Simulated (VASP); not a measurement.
# Bi2S2ClF (P4mm) in VASP: further runs

Bi2S2ClF is run at these levels: LDA, r2SCAN; tasks: single point.

All numbers are computed with VASP 6.6.1; they aren't measurements. Logs are shortened: lines on timing, memory, paths and dates and some standing lists are left out, and cuts for length are marked.

**1. The cell of the first run**

It takes space group P4mm (No. 99, tetragonal). The conventional cell has a = 5.428 Å, b = 5.428 Å, c = 5.553 Å, α = 90.00°, β = 90.00°, γ = 90.00°. Within 3.4 Å of Bi (site symmetry 4mm) lie 2 Cl at 2.57 to 2.98 Å and 4 S at 2.78 Å. Bi (site symmetry 4mm) has 1 F at 2.08 Å within 2.7 Å. F (site symmetry 4mm) has 1 Bi at 2.08 Å within 2.7 Å. Within 3.4 Å of Cl (site symmetry 4mm) lie 2 Bi at 2.57 to 2.98 Å. Within 3.7 Å of S (site symmetry 2mm) lie 4 Bi at 2.78 to 2.84 Å and 2 Cl at 3.61 Å.

**2. Single point, LDA**

INCAR

```
SYSTEM = Bi2S2ClF
PREC = Accurate
ENCUT = 520
EDIFF = 1E-7
ISMEAR = 0
SIGMA = 0.01
LREAL = .FALSE.
LASPH = .TRUE.
NELM = 60
ALGO = Normal
ISIF = 2
LWAVE = .FALSE.
LCHARG = .FALSE.
GGA = CA
NBANDS = 37
```

KPOINTS

```
Automatic mesh
0
G
  4 4 4
  0 0 0
```

POSCAR

```
Bi2S2ClF
1.0
    5.4280436340      0.0000000000      0.0000000000
    0.0000000000      5.5533367570      0.0000000000
    0.0000000000      0.0000000000      5.4280436340
Bi F Cl S
2 1 1 2
Direct
    0.5000000000      0.8925086982      0.5000000000
    0.0000000000      0.1523322022      0.0000000000
    0.0000000000      0.5260283979      0.0000000000
    0.5000000000      0.4295029949      0.5000000000
    0.5000000000      0.9998138534      0.0000000000
    0.0000000000      0.9998138534      0.5000000000
```

Potentials or basis: VASP PAW LDA potentials, release 64 (Bi_d, F, Cl, S).

Run with:

```console
$ cat potpaw_LDA.64/Bi_d/POTCAR potpaw_LDA.64/F/POTCAR potpaw_LDA.64/Cl/POTCAR potpaw_LDA.64/S/POTCAR > POTCAR
$ mpirun -np 1 vasp_std > vasp.out
```

OUTCAR:

```text
SYSTEM = Bi2S2ClF
   PREC = Accurate
   ENCUT = 520
   EDIFF = 1E-7
   ISMEAR = 0
   LREAL = .FALSE.
   LASPH = .TRUE.
   NELM = 60
   ISIF = 2
   GGA = CA

 ion  position               nearest neighbor table
   1  0.500  0.893  0.500-   4 2.57   5 2.78   6 2.78   5 2.78   6 2.78   4 2.98
   2  0.000  0.152  0.000-   3 2.08   5 2.84   6 2.84   6 2.84   5 2.84
   3  0.000  0.526  0.000-   2 2.08
   4  0.500  0.430  0.500-   1 2.57   1 2.98
   5  0.500  1.000  0.000-   1 2.78   1 2.78   2 2.84   2 2.84
   6  0.000  1.000  0.500-   1 2.78   1 2.78   2 2.84   2 2.84

  LATTYP: Found a simple tetragonal cell.
 ALAT       =     5.4280436340
 C/A-ratio  =     1.0230825563

  Lattice vectors:

 A1 = (  -5.4280436340,   0.0000000000,   0.0000000000)
 A2 = (   0.0000000000,   0.0000000000,   5.4280436340)
 A3 = (   0.0000000000,   5.5533367570,   0.0000000000)

Analysis of symmetry for initial positions (statically):
=====================================================================
 Subroutine PRICEL returns:
 Original cell was already a primitive cell.

 Routine SETGRP: Setting up the symmetry group for a
 simple tetragonal supercell.

 Subroutine GETGRP returns: Found  8 space group operations
 (whereof  8 operations were pure point group operations)
 out of a pool of 16 trial point group operations.

The static configuration has the point symmetry C_4v.

Analysis of symmetry for dynamics (positions and initial velocities):
=====================================================================
 Subroutine PRICEL returns:
 Original cell was already a primitive cell.

 Routine SETGRP: Setting up the symmetry group for a
 simple tetragonal supercell.

 Subroutine GETGRP returns: Found  8 space group operations
 (whereof  8 operations were pure point group operations)
 out of a pool of 16 trial point group operations.

The dynamic configuration has the point symmetry C_4v.

 Subroutine INISYM returns: Found  8 space group operations
 (whereof  8 operations are pure point group operations),
 and found     1 'primitive' translations

----------------------------------------------------------------------------------------

[... 89 lines left out ...]
   LSORBIT =      F    spin-orbit coupling
   LASPH  =      T    aspherical Exc in radial PAW
   ENCUT  =  520.0 eV  38.22 Ry    6.18 a.u.  10.09 10.33 10.09*2*pi/ulx,y,z
   NELM   =     60;   NELMIN=  2; NELMDL= -5     # of ELM steps
   EDIFF  = 0.1E-06   stopping-criterion for ELM
   LREAL  =      F    real-space projection
   EDIFFG = 0.1E-05   stopping-criterion for IOM
   NSW    =      0    number of steps for IOM
   IBRION =     -1    ionic relax: 0-MD 1-quasi-New 2-CG
   NFREE  =      0    steps in history (QN), initial steepest desc. (CG)
   ISIF   =      2    stress and relaxation
   ISYM   =      2    0-nonsym 1-usesym 2-fastsym
   POTIM  = 0.5000    time-step for ionic-motion
   TEBEG  =    0.0;   TEEND  =   0.0 temperature during run
   PSTRESS=    0.0 pullay stress
   NELECT =      56.0000    total number of electrons
   NUPDOWN=      -1.0000    fix difference up-down
   EMIN   =  10.00;   EMAX   =-10.00  energy-range for DOS
   EFERMI =   0.00;   METHOD = LEGACY
   ISMEAR =     0;   SIGMA  =   0.01  broadening in eV -4-tet -1-fermi 0-gaus
   EFERMI_NEDOS =   21; number of points for ismear=-14 and -15
   IALGO  =     38    algorithm
   IMIX   =      4    mixing-type and parameters
     AMIX     =   0.40;   BMIX     =  1.00
     AMIX_MAG =   1.60;   BMIX_MAG =  1.00
  volume/ion in A,a.u.               =      27.27       184.03
  Fermi-wavevector in a.u.,A,eV,Ry     =   1.145137  2.163994 17.841833  1.311338
  Thomas-Fermi vector in A             =   2.281826
   LORBIT       =      0    0 simple, 1 ext, 2 COOP (PROOUT), +10 PAW based schemes
   GGA     = CA    functional components
   LHFCALC =     F    Hartree Fock is set to
   AEXX    =    0.0000 exact exchange contribution
   IVDW    =     0    specifies the selected vdW correction
   LEPSILON=     F    determine dielectric tensor
   LRPA    =     F    only Hartree local field effects (RPA)
 non-spin polarized calculation
 Gauss-broadening in eV      SIGMA  =   0.01
  energy-cutoff  :      520.00
  volume of cell :      163.62
 maximum number of plane-waves:      4420
   NGX = 21   NGY = 21   NGZ = 21

 number of electron      55.9999986 magnetization

 Free energy of the ion-electron system (eV)
  ---------------------------------------------------
  ext. energy  EPLUGINS =         0.00000000
  ---------------------------------------------------
  free energy    TOTEN  =       -27.63103554 eV

  energy without entropy =      -27.63103554  energy(sigma->0) =      -27.63103554

 E-fermi :   2.7592     XC(G=0):  -9.0264

 val. band max:        2.6582032014   @ k =   0.5000   0.0000   0.5000
 cond. band min:       3.6820712419   @ k =   0.5000   0.5000   0.5000
 fundamental gap:      1.0238680405
 Fermi energy:         2.7592078760

 k-point     1 :       0.0000    0.0000    0.0000
  band No.  band energies     occupation
      1     -20.7637      2.00000
      2     -20.2299      2.00000
      3     -20.1871      2.00000
      4     -20.1707      2.00000
      5     -20.1612      2.00000
      6     -20.1612      2.00000
[... 709 lines left out ...]
     36      11.1618      0.00000
     37      11.1630      0.00000

------------------------ aborting loop because EDIFF is reached ----------------------------------------

  FORCE on cell =-STRESS in cart. coord.  units (eV):
  Direction    XX          YY          ZZ          XY          YZ          ZX
  --------------------------------------------------------------------------------------
  -------------------------------------------------------------------------------------
  Total       -2.6147100     -2.2394597     -2.6147100     -0.0000000      0.0000000      0.0000000
  in kB      -25.6031524    -21.9287139    -25.6031524     -0.0000000      0.0000000      0.0000000
  external PRESSURE =     -24.3783395 kB  Pullay stress =       0.0000000 kB

 VOLUME and BASIS-vectors are now :
 -----------------------------------------------------------------------------
  energy-cutoff  :      520.00
  volume of cell :      163.62
      direct lattice vectors                 reciprocal lattice vectors
     5.428043634  0.000000000  0.000000000     0.184228438  0.000000000  0.000000000
     0.000000000  5.553336757  0.000000000     0.000000000  0.180071918  0.000000000
     0.000000000  0.000000000  5.428043634     0.000000000  0.000000000  0.184228438

 POSITION                                       TOTAL-FORCE (eV/Angst)
 -----------------------------------------------------------------------------------
      2.71402      4.95640      2.71402         0.000000     -0.013350      0.000000
      0.00000      0.84595      0.00000         0.000000     -0.045679      0.000000
      0.00000      2.92121      0.00000         0.000000     -0.067818     -0.000000
      2.71402      2.38517      2.71402         0.000000     -0.061297     -0.000000
      2.71402      5.55230      0.00000         0.000000      0.094072      0.000000
      0.00000      5.55230      2.71402         0.000000      0.094072      0.000000
 -----------------------------------------------------------------------------------
    total drift:                                0.000000      0.000161     -0.000001

  FREE ENERGIE OF THE ION-ELECTRON SYSTEM (eV)
  ---------------------------------------------------
  free  energy   TOTEN  =       -27.6310355404 eV

  energy  without entropy=      -27.6310355404  energy(sigma->0) =      -27.63103554
```

It took 56 s on 1 thread of AMD EPYC 9R45 (Zen 5), shared host; peak memory 0.24 GiB.

Results:

```
Free energy            : -27.6310 eV
Pressure               : -2.4 GPa
Largest force          : 0.094 eV/Å
Band gap on the k mesh : 1.02 eV, indirect (least direct gap 1.42 eV)
```

Forces in eV/Å, atoms in the order of the input:
```
Bi   0.000 -0.013  0.000
Bi   0.000 -0.046  0.000
F    0.000 -0.068  0.000
Cl   0.000 -0.061  0.000
S    0.000  0.094  0.000
S    0.000  0.094  0.000
```

Levels at points of the mesh, in eV from the valence-band top:
| k point | band 25 | band 26 | band 27 | band 28 | band 29 | band 30 | band 31 | band 32 |
| --- | --- | --- | --- | --- | --- | --- | --- | --- |
| (0.00, 0.00, 0.00) | -1.81 | -1.81 | -1.00 | -0.88 | 3.14 | 3.27 | 3.27 | 4.95 |
| (0.50, 0.00, 0.00) | -1.77 | -1.56 | -0.49 | -0.39 | 2.49 | 2.51 | 3.85 | 4.01 |
| (0.00, 0.50, 0.00) | -2.25 | -2.25 | -1.71 | -1.03 | 1.83 | 3.05 | 3.69 | 3.69 |
| (0.50, 0.50, 0.00) | -2.00 | -1.46 | -0.28 | -0.27 | 1.45 | 1.79 | 2.75 | 3.09 |
| (0.50, 0.00, 0.50) | -1.14 | -1.01 | -0.29 | 0.00 | 1.52 | 1.52 | 2.54 | 2.54 |
| (0.50, 0.50, 0.50) | -1.13 | -1.01 | -0.75 | -0.59 | 1.02 | 1.02 | 2.11 | 2.33 |

Caveat: spin-orbit coupling is left out, which moves the levels of the heavy elements.

**3. Single point, r2SCAN**

POSCAR is that of step 2.

INCAR.step1

```
PREC     = Accurate       # precision mode
ENCUT    = 520            # plane-wave cutoff, eV
ISMEAR   = 0              # smearing method
SIGMA    = 0.01           # smearing width, eV
LREAL    = F              # projectors in reciprocal space
LASPH    = T              # aspherical terms in the spheres
NELM     = 80             # most SCF steps
NBANDS   = 37             # bands
GGA      = PE             # functional
ALGO     = Normal         # electronic algorithm
EDIFF    = 1E-4           # SCF threshold, eV
LWAVE    = T              # write WAVECAR
LCHARG   = F              # write CHGCAR
```

INCAR.step2

```
PREC     = Accurate       # precision mode
ENCUT    = 520            # plane-wave cutoff, eV
EDIFF    = 1E-7           # SCF threshold, eV
ISMEAR   = 0              # smearing method
SIGMA    = 0.01           # smearing width, eV
LREAL    = F              # projectors in reciprocal space
LASPH    = T              # aspherical terms in the spheres
NELM     = 80             # most SCF steps
ALGO     = Normal         # electronic algorithm
ISIF     = 2              # what is computed and relaxed
LWAVE    = F              # write WAVECAR
LCHARG   = F              # write CHGCAR
METAGGA  = R2SCAN         # meta-GGA
LMIXTAU  = T            
NBANDS   = 37             # bands
ISTART   = 1
```

KPOINTS

```
regular mesh
0
Gamma
  4 4 4
```

Potentials or basis: VASP PAW PBE potentials, release 64 (Bi_d, F, Cl, S).

Run with:

```console
$ cat potpaw_PBE.64/Bi_d/POTCAR potpaw_PBE.64/F/POTCAR potpaw_PBE.64/Cl/POTCAR potpaw_PBE.64/S/POTCAR > POTCAR
$ cp INCAR.step1 INCAR
$ mpirun -np 1 vasp_std > vasp.out
$ cp INCAR.step2 INCAR
$ mpirun -np 1 vasp_std > vasp.out
```

It took 4 min on 1 thread of AMD EPYC 9R45 (Zen 5), shared host; peak memory 0.3 GiB.

Results (log left out):

```yaml
Free_energy: -147.4907 eV
Pressure: 0.0 GPa
Largest_force: 0.173 eV/Å
Band_gap_on_the_k_mesh: 1.43 eV, indirect (least direct gap 1.79 eV)
```

Forces on the atoms (eV/Å):
```
Bi   0.000 -0.039  0.000
Bi   0.000 -0.155  0.000
F    0.000  0.173  0.000
Cl   0.000 -0.041  0.000
S    0.000  0.031  0.000
S    0.000  0.031  0.000
```

Stress tensor (GPa, compression positive):
```
-0.08  0.00  0.00
 0.00  0.31  0.00
 0.00  0.00 -0.08
```

Levels at points of the mesh, in eV from the valence-band top:
| k point | band 25 | band 26 | band 27 | band 28 | band 29 | band 30 | band 31 | band 32 |
| --- | --- | --- | --- | --- | --- | --- | --- | --- |
| (0.00, 0.00, 0.00) | -2.06 | -2.06 | -1.14 | -1.04 | 3.59 | 3.65 | 3.65 | 5.41 |
| (0.50, 0.00, 0.00) | -1.90 | -1.70 | -0.55 | -0.45 | 2.82 | 2.83 | 4.29 | 4.41 |
| (0.00, 0.50, 0.00) | -2.52 | -2.52 | -1.75 | -1.18 | 2.21 | 3.47 | 4.05 | 4.05 |
| (0.50, 0.50, 0.00) | -2.12 | -1.61 | -0.35 | -0.33 | 1.82 | 2.15 | 3.10 | 3.51 |
| (0.50, 0.00, 0.50) | -1.30 | -1.17 | -0.29 | 0.00 | 1.89 | 1.89 | 2.79 | 2.79 |
| (0.50, 0.50, 0.50) | -1.29 | -1.17 | -0.70 | -0.49 | 1.43 | 1.43 | 2.45 | 2.60 |

Caveat: the PAW data sets were made with another functional, which shifts forces and pressure a little; spin-orbit coupling is left out, which moves the levels of the heavy elements. r2SCAN opens gaps a little over a GGA but as a rule still falls short of measured ones.

**4. Single point, LDA**

INCAR

```
SYSTEM = Bi2S2ClF
PREC = Accurate ; ENCUT = 520
EDIFF = 1E-7 ; ISMEAR = 0
SIGMA = 0.01 ; LREAL = .False.
LASPH = .True. ; NELM = 100
ALGO = Normal ; ISIF = 2
LWAVE = .False. ; LCHARG = .False.
GGA = CA ; NBANDS = 37
```

KPOINTS

```
regular mesh
0
Gamma
  6 6 4
  0 0 0
```

POSCAR

```
Bi2S2ClF
1.0
    5.4280436343      0.0000000000      0.0000000000
    0.0000000000      5.4280436343      0.0000000000
    0.0000000000      0.0000000000      5.5533367572
Bi F Cl S
2 1 1 2
Direct
    0.5000000000      0.5000000000      0.8925086982
    0.0000000000      0.0000000000      0.1523322022
    0.0000000000      0.0000000000      0.5260283979
    0.5000000000      0.5000000000      0.4295029949
    0.0000000000      0.5000000000     -0.0001861466
    0.5000000000      0.0000000000     -0.0001861466
```

Potentials or basis: VASP PAW LDA potentials, release 64 (Bi_d, F, Cl, S).

Run with:

```console
$ cat potpaw_LDA.64/Bi_d/POTCAR potpaw_LDA.64/F/POTCAR potpaw_LDA.64/Cl/POTCAR potpaw_LDA.64/S/POTCAR > POTCAR
$ mpirun -np 1 vasp_std > vasp.out
```

Wall time 91 s (1 thread of AMD EPYC 9R45 (Zen 5), shared host); peak memory 0.28 GiB.

It converged, with:

```
Free energy            : -27.6481 eV
Pressure               : -2.4 GPa
Largest force          : 0.073 eV/Å
Band gap on the k mesh : 1.00 eV, indirect (least direct gap 1.40 eV)
```

Forces in eV/Å, atoms in the order of the input:
```
Bi   0.000  0.000  0.025
Bi   0.000  0.000 -0.064
F    0.000  0.000 -0.073
Cl   0.000  0.000 -0.012
S    0.000  0.000  0.062
S    0.000  0.000  0.062
```

Stress tensor (GPa, compression positive):
```
-2.53  0.00  0.00
 0.00 -2.53  0.00
 0.00  0.00 -2.27
```

Levels at points of the mesh, in eV from the valence-band top:
```csv
k point,band 25,band 26,band 27,band 28,band 29,band 30,band 31,band 32
"(0.00, 0.00, 0.00)",-1.81,-1.81,-1.01,-0.89,3.14,3.27,3.27,4.95
"(0.50, 0.00, 0.00)",-1.77,-1.56,-0.49,-0.39,2.49,2.51,3.85,4.01
"(0.50, 0.50, 0.00)",-1.14,-1.01,-0.29,0.00,1.53,1.53,2.54,2.54
"(0.00, 0.00, 0.50)",-2.25,-2.25,-1.71,-1.03,1.83,3.05,3.69,3.69
"(0.50, 0.00, 0.50)",-2.00,-1.46,-0.28,-0.27,1.46,1.80,2.75,3.09
"(0.50, 0.50, 0.50)",-1.13,-1.01,-0.75,-0.59,1.03,1.03,2.11,2.33
```

Caveat: spin-orbit coupling is left out, which moves the levels of the heavy elements. A k mesh can miss the band edges.

**5. Summary**

| level | potentials or basis | cell | k mesh | gap on the mesh (eV) | pressure (GPa) | largest force (eV/Å) |
| --- | --- | --- | --- | --- | --- | --- |
| LDA | VASP PAW LDA potentials, release 64 (Bi_d, F, Cl, S) | a = 5.428, b = 5.553 Å, 6 atoms | 4 × 4 × 4 | 1.02 | -2.4 | 0.09 |
| r2SCAN | VASP PAW PBE potentials, release 64 (Bi_d, F, Cl, S) | a = 5.428, b = 5.553 Å, 6 atoms | 4 × 4 × 4 | 1.43 | 0.0 | 0.17 |
| LDA | VASP PAW LDA potentials, release 64 (Bi_d, F, Cl, S) | a = 5.428, b = 5.428, c = 5.553 Å, 6 atoms | 6 × 6 × 4 | 1.00 | -2.4 | 0.07 |

Alike in all rows: task single point; no spin polarisation; cutoff (eV) 520; smearing gaussian 0.01 eV.

Caveats: spin-orbit coupling is left out, which moves the levels of the heavy elements; the PAW data sets were made with another functional, which shifts forces and pressure a little (some runs).

Absolute energies hang on the potentials; compare differences alone.
